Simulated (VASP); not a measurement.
These are PBE GGA with D3 dispersion (Becke-Johnson damping), VASP's PBE PAW potentials (set 64) (plane waves; VASP) values and carry that method's errors.

The input files of a VASP run:

File POSCAR:
```
C on Co
1.0
  2.4600000000   0.0000000000   0.0000000000
 -1.2300000000   2.1304220000   0.0000000000
  0.0000000000   0.0000000000  24.0050000000
Co C
4 2
Cart
  1.2300012300   0.7101399565   7.5000021750
  1.2300012300   0.7101399565  11.5700019150
 -0.0000012300   1.4202820435   9.5350020450
 -0.0000012300   1.4202820435  13.6050017850
 -0.0000012300   1.4202820435  16.5049978250
  0.0000000000   0.0000000000  16.5049978250
```

**INCAR**
```
ALGO = Normal
DIPOL = 0.5 0.5 0.5
EDIFF = 1E-5
EDIFFG = -0.03
ENCUT = 450
GGA = PE
IBRION = 2
IDIPOL = 3
ISIF = 2
ISMEAR = 1
ISPIN = 2
IVDW = 12
LASPH = .TRUE.
LCHARG = .FALSE.
LDIPOL = .TRUE.
LMAXMIX = 4
LORBIT = 10
LREAL = Auto
LWAVE = .TRUE.
MAGMOM = 4*1.7 2*0.0
NELM = 100
NELMIN = 4
NSW = 70
PREC = Normal
SIGMA = 0.1
SYMPREC = 1E-4
SYSTEM = C on Co
```

File KPOINTS:
```
Automatic mesh
0
G
11 11 1
0 0 0
```

POTCAR, in this order: Co C (PBE.64 set). Program: vasp_std.

What VASP printed:

File OUTCAR:
```
 ion  position               nearest neighbor table
   1  0.667  0.333  0.312-   3 2.48   3 2.48   3 2.48
   2  0.667  0.333  0.482-   3 2.48   4 2.48   3 2.48   4 2.48   3 2.48   4 2.48
   3  0.333  0.667  0.397-   1 2.48   2 2.48   1 2.48   2 2.48   1 2.48   2 2.48
   4  0.333  0.667  0.567-   2 2.48   2 2.48   2 2.48
   5  0.333  0.667  0.688-   6 1.42   6 1.42   6 1.42
   6  0.000  0.000  0.688-   5 1.42   5 1.42   5 1.42
  LATTYP: Found a hexagonal cell.
 ALAT       =     2.4600000000
 C/A-ratio  =     9.7581300813
 Subroutine PRICEL returns:
 Original cell was already a primitive cell.
 Subroutine GETGRP returns: Found  6 space group operations
The static configuration has the point symmetry C_3v.
The dynamic configuration has the point symmetry C_3v.
The overall configuration has the point symmetry C_3v.
 Subroutine INISYM returns: Found  6 space group operations
 Subroutine IBZKPT returns following result:
 Found     16 irreducible k-points:

 Following reciprocal coordinates:
            Coordinates               Weight
  0.000000  0.000000  0.000000      1.000000
  0.090909  0.000000  0.000000      6.000000
  0.181818  0.000000  0.000000      6.000000
  0.272727  0.000000  0.000000      6.000000
  0.363636  0.000000  0.000000      6.000000
  0.454545  0.000000  0.000000      6.000000
  0.090909  0.090909  0.000000      6.000000
  0.181818  0.090909  0.000000     12.000000
  0.272727  0.090909  0.000000     12.000000
  0.363636  0.090909  0.000000     12.000000
  0.454545  0.090909  0.000000      6.000000
  0.181818  0.181818  0.000000      6.000000
  0.272727  0.181818  0.000000     12.000000
  0.363636  0.181818  0.000000     12.000000
  0.272727  0.272727  0.000000      6.000000
  0.363636  0.272727  0.000000      6.000000
   k-points           NKPTS =     16   k-points in BZ     NKDIM =     16   number of bands    NBANDS=     29
   number of dos      NEDOS =    301   number of ions     NIONS =      6
...
```

OSZICAR:
```
...
DAV:   2    -0.451928836402E+02   -0.32967E-01   -0.14226E-01  2669   0.678E+00    0.269E+00
DAV:   3    -0.451636085440E+02    0.29275E-01   -0.15831E-01  2397   0.697E+00    0.547E-01
DAV:   4    -0.451767697687E+02   -0.13161E-01   -0.15187E-01  2968   0.562E+00    0.143E+00
DAV:   5    -0.451622613166E+02    0.14508E-01   -0.98642E-02  3011   0.428E+00    0.996E-02
DAV:   6    -0.451624634537E+02   -0.20214E-03   -0.16490E-03  2591   0.499E-01    0.125E-01
DAV:   7    -0.451624432873E+02    0.20166E-04   -0.98633E-04  2521   0.540E-01    0.102E-01
DAV:   8    -0.451623525960E+02    0.90691E-04   -0.70412E-04  2577   0.390E-01    0.490E-02
DAV:   9    -0.451623321084E+02    0.20488E-04   -0.13156E-04  2308   0.168E-01    0.221E-02
DAV:  10    -0.451623513240E+02   -0.19216E-04   -0.13773E-05  1203   0.426E-02    0.138E-02
DAV:  11    -0.451623693830E+02   -0.18059E-04   -0.56617E-06  1127   0.340E-02    0.556E-03
DAV:  12    -0.451623913924E+02   -0.22009E-04   -0.41523E-06  1103   0.219E-02    0.524E-03
DAV:  13    -0.451624115405E+02   -0.20148E-04   -0.16046E-06  1039   0.150E-02    0.332E-03
DAV:  14    -0.451624348818E+02   -0.23341E-04   -0.99518E-07  1069   0.591E-03    0.283E-03
DAV:  15    -0.451624636464E+02   -0.28765E-04   -0.75896E-07  1089   0.544E-03    0.260E-03
DAV:  16    -0.451625168806E+02   -0.53234E-04   -0.22888E-06  1133   0.708E-03    0.187E-03
DAV:  17    -0.451625493331E+02   -0.32452E-04   -0.13519E-06  1147   0.401E-03    0.163E-03
DAV:  18    -0.451625664118E+02   -0.17079E-04   -0.16340E-06  1140   0.674E-03    0.775E-04
DAV:  19    -0.451625670768E+02   -0.66499E-06   -0.27084E-07  1096   0.312E-03
   4 F= -.46789294E+02 E0= -.46789426E+02  d E =-.348260E-02  mag=     6.5953
       N       E                     dE             d eps       ncg     rms          rms(c)
DAV:   1    -0.451383290227E+02    0.24237E-01   -0.78447E+00  1856   0.147E+01    0.157E+00
DAV:   2    -0.454484433770E+02   -0.31011E+00   -0.14419E+00  2549   0.210E+01    0.817E+00
DAV:   3    -0.451712240600E+02    0.27722E+00   -0.15535E+00  2357   0.206E+01    0.160E+00
DAV:   4    -0.452843775838E+02   -0.11315E+00   -0.12769E+00  2931   0.158E+01    0.435E+00
DAV:   5    -0.451622582250E+02    0.12212E+00   -0.91881E-01  3057   0.123E+01    0.363E-01
DAV:   6    -0.451623736445E+02   -0.11542E-03   -0.32184E-02  2763   0.234E+00    0.435E-01
DAV:   7    -0.451616567521E+02    0.71689E-03   -0.69715E-03  2373   0.151E+00    0.266E-01
DAV:   8    -0.451613593903E+02    0.29736E-03   -0.10722E-03  2310   0.511E-01    0.136E-01
DAV:   9    -0.451615359949E+02   -0.17660E-03   -0.25146E-03  2898   0.538E-01    0.131E-01
DAV:  10    -0.451615046237E+02    0.31371E-04   -0.73922E-04  2692   0.363E-01    0.327E-02
DAV:  11    -0.451616325826E+02   -0.12796E-03   -0.14032E-04  2113   0.110E-01    0.286E-02
DAV:  12    -0.451617027976E+02   -0.70215E-04   -0.42990E-05  1509   0.874E-02    0.132E-02
DAV:  13    -0.451618264436E+02   -0.12365E-03   -0.18096E-05  1329   0.316E-02    0.122E-02
DAV:  14    -0.451619522874E+02   -0.12584E-03   -0.99233E-06  1212   0.398E-02    0.104E-02
DAV:  15    -0.451621235096E+02   -0.17122E-03   -0.12209E-05  1208   0.377E-02    0.114E-02
DAV:  16    -0.451623184445E+02   -0.19493E-03   -0.93715E-06  1243   0.236E-02    0.701E-03
DAV:  17    -0.451625095785E+02   -0.19113E-03   -0.97430E-06  1262   0.177E-02    0.410E-03
DAV:  18    -0.451626533265E+02   -0.14375E-03   -0.13169E-05  1269   0.141E-02    0.282E-03
DAV:  19    -0.451626651173E+02   -0.11791E-04   -0.19486E-06  1185   0.942E-03    0.179E-03
DAV:  20    -0.451626660000E+02   -0.88264E-06   -0.31993E-07  1018   0.509E-03
   5 F= -.46795065E+02 E0= -.46795311E+02  d E =-.925331E-02  mag=     6.5686
       N       E                     dE             d eps       ncg     rms          rms(c)
DAV:   1    -0.451586908643E+02    0.39743E-02   -0.80533E-01  1856   0.470E+00    0.495E-01
DAV:   2    -0.451885003959E+02   -0.29810E-01   -0.12459E-01  2674   0.654E+00    0.253E+00
DAV:   3    -0.451620294318E+02    0.26471E-01   -0.13591E-01  2405   0.668E+00    0.517E-01
DAV:   4    -0.451739781781E+02   -0.11949E-01   -0.13775E-01  2971   0.531E+00    0.137E+00
DAV:   5    -0.451608862636E+02    0.13092E-01   -0.91363E-02  3014   0.410E+00    0.918E-02
DAV:   6    -0.451610296873E+02   -0.14342E-03   -0.15042E-03  2553   0.438E-01    0.105E-01
DAV:   7    -0.451610527129E+02   -0.23026E-04   -0.78256E-04  2553   0.492E-01    0.114E-01
DAV:   8    -0.451609401112E+02    0.11260E-03   -0.74344E-04  2561   0.432E-01    0.415E-02
DAV:   9    -0.451609265098E+02    0.13601E-04   -0.97864E-05  2202   0.142E-01    0.191E-02
DAV:  10    -0.451609422091E+02   -0.15699E-04   -0.11370E-05  1198   0.343E-02    0.134E-02
DAV:  11    -0.451609605801E+02   -0.18371E-04   -0.64772E-06  1119   0.393E-02    0.530E-03
DAV:  12    -0.451609798658E+02   -0.19286E-04   -0.39071E-06  1103   0.210E-02    0.544E-03
DAV:  13    -0.451609989711E+02   -0.19105E-04   -0.19287E-06  1049   0.185E-02    0.275E-03
DAV:  14    -0.451610203208E+02   -0.21350E-04   -0.90367E-07  1079   0.807E-03    0.241E-03
DAV:  15    -0.451610517656E+02   -0.31445E-04   -0.11009E-06  1122   0.704E-03    0.215E-03
DAV:  16    -0.451610904600E+02   -0.38694E-04   -0.14642E-06  1120   0.638E-03    0.166E-03
DAV:  17    -0.451611194697E+02   -0.29010E-04   -0.95755E-07  1129   0.516E-03    0.145E-03
DAV:  18    -0.451611356046E+02   -0.16135E-04   -0.10284E-06  1140   0.482E-03    0.747E-04
DAV:  19    -0.451611400449E+02   -0.44403E-05   -0.47000E-07  1104   0.341E-03
   6 F= -.46795363E+02 E0= -.46795700E+02  d E =-.955170E-02  mag=     6.5613
       N       E                     dE             d eps       ncg     rms          rms(c)
DAV:   1    -0.451613636949E+02   -0.22809E-03   -0.16326E-02  1856   0.670E-01    0.700E-02
DAV:   2    -0.451619378076E+02   -0.57411E-03   -0.23800E-03  2741   0.913E-01    0.348E-01
DAV:   3    -0.451614245504E+02    0.51326E-03   -0.24889E-03  2384   0.931E-01    0.711E-02
DAV:   4    -0.451616597023E+02   -0.23515E-03   -0.26336E-03  2627   0.734E-01    0.192E-01
DAV:   5    -0.451614015176E+02    0.25818E-03   -0.16768E-03  2047   0.594E-01    0.102E-02
DAV:   6    -0.451614073722E+02   -0.58546E-05   -0.26482E-05  1308   0.656E-02
   7 F= -.46795370E+02 E0= -.46795695E+02  d E =-.955906E-02  mag=     6.5615
       N       E                     dE             d eps       ncg     rms          rms(c)
DAV:   1    -0.451608581354E+02    0.54338E-03   -0.17976E-01  1856   0.248E+00    0.203E-01
DAV:   2    -0.451644812499E+02   -0.36231E-02   -0.19650E-02  2814   0.249E+00    0.797E-01
DAV:   3    -0.451620029523E+02    0.24783E-02   -0.31169E-02  2520   0.298E+00    0.343E-01
DAV:   4    -0.451630060328E+02   -0.10031E-02   -0.24062E-02  2771   0.219E+00    0.560E-01
DAV:   5    -0.451613641512E+02    0.16419E-02   -0.11019E-02  2617   0.155E+00    0.993E-02
DAV:   6    -0.451613517252E+02    0.12426E-04   -0.59911E-04  2738   0.398E-01    0.522E-02
DAV:   7    -0.451613411622E+02    0.10563E-04   -0.14898E-04  1907   0.191E-01    0.402E-02
DAV:   8    -0.451613349939E+02    0.61683E-05   -0.12036E-04  1256   0.157E-01    0.246E-02
DAV:   9    -0.451613429837E+02   -0.79898E-05   -0.29965E-05  1169   0.785E-02
   8 F= -.46795351E+02 E0= -.46795674E+02  d E =0.198852E-04  mag=     6.5623
       N       E                     dE             d eps       ncg     rms          rms(c)
DAV:   1    -0.451613200331E+02    0.14961E-04   -0.55857E-02  1856   0.138E+00    0.110E-01
DAV:   2    -0.451621912411E+02   -0.87121E-03   -0.43424E-03  2819   0.119E+00    0.380E-01
DAV:   3    -0.451616509017E+02    0.54034E-03   -0.66359E-03  2419   0.145E+00    0.178E-01
DAV:   4    -0.451620154486E+02   -0.36455E-03   -0.62859E-03  2819   0.114E+00    0.306E-01
DAV:   5    -0.451615173600E+02    0.49809E-03   -0.38043E-03  2490   0.889E-01    0.582E-02
DAV:   6    -0.451615127998E+02    0.45602E-05   -0.20191E-04  2230   0.229E-01    0.288E-02
DAV:   7    -0.451615176514E+02   -0.48516E-05   -0.22070E-05  1167   0.745E-02
   9 F= -.46795501E+02 E0= -.46795824E+02  d E =-.130258E-03  mag=     6.5624
```

File OUTCAR:
```
------------------------ aborting loop because EDIFF is reached ----------------------------------------
 Edisp (eV)   -1.63398
  FORCE on cell =-STRESS in cart. coord.  units (eV):
  Direction    XX          YY          ZZ          XY          YZ          ZX
  --------------------------------------------------------------------------------------
  Total      -0.30866    -0.30866    -0.08093     0.00000     0.00000     0.00000
  in kB      -3.93090    -3.93090    -1.03062     0.00000     0.00000     0.00000
  external pressure =       -2.96 kB  Pullay stress =        0.00 kB
  volume of cell :      125.81
      direct lattice vectors                 reciprocal lattice vectors
     2.460000000  0.000000000  0.000000000     0.406504065  0.234695286  0.000000000
    -1.230000000  2.130422000  0.000000000     0.000000000  0.469390571  0.000000000
     0.000000000  0.000000000 24.005000000     0.000000000  0.000000000  0.041657988
 POSITION                                       TOTAL-FORCE (eV/Angst)
 -----------------------------------------------------------------------------------
      1.23000      0.71014      7.57861        -0.000000     -0.000000     -0.015291
      1.23000      0.71014     11.58317        -0.000000     -0.000000      0.006455
     -0.00000      1.42028      9.52586        -0.000000     -0.000000      0.011544
     -0.00000      1.42028     13.51872        -0.000000     -0.000000     -0.007387
     -0.00000      1.42028     16.50711         0.000000     -0.000000     -0.005063
      0.00000      0.00000     16.50654        -0.000000      0.000000      0.009743
 -----------------------------------------------------------------------------------
    total drift:                                0.000233     -0.000131     -0.017390
  FREE ENERGIE OF THE ION-ELECTRON SYSTEM (eV)
  ---------------------------------------------------
  free  energy   TOTEN  =       -46.7955006649 eV

  energy  without entropy=      -46.7964718537  energy(sigma->0) =      -46.79582439

 total charge

# of ion       s       p       d       tot
------------------------------------------
    1        0.499   0.439   7.251   8.189
    2        0.501   0.553   7.290   8.344
    3        0.500   0.550   7.290   8.340
    4        0.501   0.448   7.270   8.219
    5        0.866   1.795   0.000   2.662
    6        0.868   1.788   0.000   2.656
--------------------------------------------------
tot          3.736   5.572  29.102  38.410

 magnetization (x)

# of ion       s       p       d       tot
------------------------------------------
    1       -0.011  -0.050   1.775   1.714
    2       -0.017  -0.057   1.698   1.623
    3       -0.017  -0.057   1.689   1.615
    4       -0.010  -0.052   1.744   1.682
    5       -0.001  -0.013   0.000  -0.014
    6        0.001   0.010   0.000   0.011
--------------------------------------------------
tot         -0.055  -0.219   6.906   6.631

 reached required accuracy - stopping structural energy minimisation
```
(Selected blocks of OUTCAR.)

File CONTCAR:
```
C on Co
   1.00000000000000
     2.4600000000000000    0.0000000000000000    0.0000000000000000
    -1.2300000000000000    2.1304219999999998    0.0000000000000000
     0.0000000000000000    0.0000000000000000   24.0049999999999990
  Co              C
     4     2
Direct
     0.6666669999999968    0.3333330000000032    0.3157098329200265
     0.6666669999999968    0.3333330000000032    0.4825313648778981
     0.3333330000000032    0.6666669999999968    0.3968280726846261
     0.3333330000000032    0.6666669999999968    0.5631624687783979
     0.3333330000000032    0.6666669999999968    0.6876530626668644
     0.0000000000000000    0.0000000000000000    0.6876291980721853
```

File OUTCAR:
```
 val. band max:        2.1010536747   @ k =   0.0909   0.0000   0.0000

 cond. band min:       2.1272545447   @ k =   0.2727   0.0000   0.0000


 Fermi energy:         2.1068175848

 spin component 1

 k-point     1 :       0.0000    0.0000    0.0000
  band No.  band energies     occupation
      1     -18.0551      1.00000
      2      -6.7392      1.00000
      3      -6.3477      1.00000
      4      -5.2450      1.00000
      5      -3.7143      1.00000
      6      -3.2937      1.00000
      7      -1.5068      1.00000
      8      -1.5068      1.00000
      9      -0.8371      1.00000
     10      -0.8132      1.00000
     11      -0.6986      1.00000
     12      -0.6986      1.00000
     13      -0.6585      1.00000
     14      -0.6585      1.00000
     15      -0.5045      1.00000
     16      -0.4331      1.00000
     17      -0.4331      1.00000
     18      -0.3475      1.00000
     19      -0.3475      1.00000
     20       0.2615      1.00000
     21       0.2615      1.00000
     22       0.6489      1.00000
     23       0.6489      1.00000
     24       1.0882      1.00000
     25       1.0882      1.00000
     26       1.1752      1.00000
     27       1.1752      1.00000
     28       1.4389      1.00000
     29       2.4782     -0.00000

 k-point     2 :       0.0909    0.0000    0.0000
  band No.  band energies     occupation
      1     -17.8589      1.00000
      2      -6.4599      1.00000
      3      -6.0954      1.00000
      4      -4.9764      1.00000
      5      -3.4655      1.00000
      6      -3.0922      1.00000
      7      -2.2769      1.00000
      8      -1.9075      1.00000
      9      -1.0335      1.00000
     10      -0.8947      1.00000
     11      -0.8766      1.00000
     12      -0.7414      1.00000
     13      -0.5772      1.00000
     14      -0.5405      1.00000
     15      -0.5385      1.00000
     16      -0.4301      1.00000
     17      -0.3615      1.00000
...
```

At this cut-off the stress carries a Pulay error. The cell was held fixed (ISIF = 2), so only the atoms relaxed.

The cell is a graphene sheet on a four-layer hcp Co slab, with the Co strained to graphene's in-plane lattice. The sheet started far from the metal and settled in a weakly bound local minimum. The closer, chemisorbed state known for graphene on Co(0001) wasn't tried, so this distance and the nearly unchanged carbon moments aren't those of the real contact.
